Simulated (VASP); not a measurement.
These are PBE GGA, VASP's PBE PAW potentials (set 64) (plane waves; VASP 6.6.1) values and carry that method's errors.

A VASP calculation is set up with these files.

### KPOINTS
```
Automatic mesh
0
Gamma
10 10 6
0 0 0
```

### INCAR
```
ENCUT=480   ! plane-wave cut-off (eV)
PREC=Accurate
SIGMA=0.1
LMAXMIX=6
ISIF=2
NELM=100
SYSTEM=Tb
GGA=PE   ! PBE
LREAL=.FALSE.
LCHARG=.FALSE.
LWAVE=.FALSE.
EDIFF=1E-7
LASPH=.TRUE.   ! aspherical one-centre terms
ALGO=Normal   ! blocked Davidson
ISMEAR=1   ! Methfessel-Paxton
```

File POSCAR:
```
Tb
1
    1.8217236983    -3.2026472957     0.0000000000
    1.8217236983     3.2026472957     0.0000000000
    0.0000000000     0.0000000000     5.7316706370
Tb
2
Direct
  0.3333330000   0.6666670000   0.2500000000
  0.6666670000   0.3333330000   0.7500000000
```

POTCAR, in this order: Tb_3 (PBE.64 set). Program: vasp_std.

What VASP printed:

File OSZICAR:
```
       N       E                     dE             d eps       ncg     rms          rms(c)
DAV:   1     0.393317824531E+02    0.39332E+02   -0.86077E+03  3232   0.116E+03
DAV:   2    -0.704196430702E+01   -0.46374E+02   -0.45370E+02  3419   0.244E+02
DAV:   3    -0.905433576862E+01   -0.20124E+01   -0.18480E+01  4386   0.297E+01
DAV:   4    -0.910373461954E+01   -0.49399E-01   -0.49034E-01  3795   0.457E+00
DAV:   5    -0.910502509107E+01   -0.12905E-02   -0.12898E-02  4621   0.592E-01    0.231E+01
DAV:   6    -0.910307901564E+01    0.19461E-02   -0.24119E-02  3840   0.130E+00    0.138E+01
DAV:   7    -0.911027738542E+01   -0.71984E-02   -0.44641E-02  3873   0.177E+00    0.218E-01
DAV:   8    -0.910992668898E+01    0.35070E-03   -0.24225E-03  3669   0.396E-01    0.594E-02
DAV:   9    -0.910993777768E+01   -0.11089E-04   -0.21484E-04  4054   0.116E-01    0.341E-02
DAV:  10    -0.910993134808E+01    0.64296E-05   -0.32579E-05  3709   0.417E-02    0.416E-02
DAV:  11    -0.910993262995E+01   -0.12819E-05   -0.45627E-06  3534   0.161E-02    0.137E-03
DAV:  12    -0.910993289406E+01   -0.26411E-06   -0.35144E-07  3874   0.484E-03    0.432E-03
DAV:  13    -0.910993272448E+01    0.16958E-06   -0.55115E-08  1952   0.184E-03    0.637E-04
DAV:  14    -0.910993271024E+01    0.14242E-07   -0.11190E-08  1927   0.998E-04
   1 F= -.91099327E+01 E0= -.91104974E+01  d E =0.169409E-02
```

**OUTCAR**
```
------------------------ aborting loop because EDIFF is reached ----------------------------------------
  FORCE on cell =-STRESS in cart. coord.  units (eV):
  Direction    XX          YY          ZZ          XY          YZ          ZX
  --------------------------------------------------------------------------------------
  Total       -0.2155946     -0.5647017     -0.6184900      0.0000000      0.0000000      0.0000000
  in kB       -5.1647068    -13.5277890    -14.8163225      0.0000000      0.0000000      0.0000000
  external PRESSURE =     -11.1696061 kB  Pullay stress =       0.0000000 kB
  volume of cell :       66.88
      direct lattice vectors                 reciprocal lattice vectors
     1.821723698 -3.202647296  0.000000000     0.274465332 -0.156120844  0.000000000
     1.821723698  3.202647296  0.000000000     0.274465332  0.156120844  0.000000000
     0.000000000  0.000000000  5.731670637     0.000000000  0.000000000  0.174469202
 POSITION                                       TOTAL-FORCE (eV/Angst)
 -----------------------------------------------------------------------------------
      1.82172      1.06755      1.43292         0.000000     -0.018121      0.000000
      1.82172     -1.06755      4.29875         0.000000      0.018121     -0.000000
 -----------------------------------------------------------------------------------
    total drift:                                0.000000     -0.000000      0.000000
  FREE ENERGIE OF THE ION-ELECTRON SYSTEM (eV)
  ---------------------------------------------------
  free  energy   TOTEN  =        -9.1099327102 eV

  energy  without entropy=       -9.1116268044  energy(sigma->0) =       -9.11049741
```
(Selected blocks of OUTCAR.)

**OUTCAR**
```
 val. band max:        3.0508225753   @ k =   0.5000   0.5000   0.0000

 cond. band min:       3.0530116425   @ k =   0.3000   0.1000   0.0000


 Fermi energy:         3.0518474741

 k-point     1 :       0.0000    0.0000    0.0000
  band No.  band energies     occupation
      1     -19.9842      2.00000
      2     -19.4571      2.00000
      3     -19.4491      2.00000
      4     -19.3521      2.00000
      5     -19.3434      2.00000
      6     -19.2957      2.00000
      7      -1.8362      2.00000
      8       0.9674      2.00000
      9       4.3045     -0.00000
     10       4.6228     -0.00000
     11       4.8340     -0.00000
     12       5.1046      0.00000
     13       5.3058      0.00000

 k-point     2 :       0.1000   -0.0000    0.0000
  band No.  band energies     occupation
      1     -19.9640      2.00000
      2     -19.4921      2.00000
      3     -19.4692      2.00000
      4     -19.3889      2.00000
      5     -19.3551      2.00000
      6     -19.3056      2.00000
      7      -1.6074      2.00000
      8       1.1868      2.00000
      9       4.0152     -0.00000
     10       4.2696     -0.00000
     11       4.8985     -0.00000
     12       5.1719      0.00000
     13       5.4776      0.00000

 k-point     3 :       0.2000   -0.0000    0.0000
  band No.  band energies     occupation
      1     -19.9071      2.00000
      2     -19.5990      2.00000
      3     -19.5054      2.00000
      4     -19.4975      2.00000
      5     -19.3707      2.00000
      6     -19.3353      2.00000
      7      -0.9697      2.00000
      8       1.7253      2.00000
      9       3.3662     -0.00008
     10       3.6064     -0.00000
     11       4.6825     -0.00000
     12       5.1672      0.00000
     13       5.1799      0.00000

 k-point     4 :       0.3000    0.0000    0.0000
  band No.  band energies     occupation
      1     -19.8250      2.00000
      2     -19.7317      2.00000
      3     -19.6258      2.00000
...
```

The 4f electrons are frozen in the core of the lanthanide potential, so 4f levels, which can set the real gap, and their magnetism are missing.

The compound is Tb in the hcp structure. This cell was strained or had an atom moved on purpose.
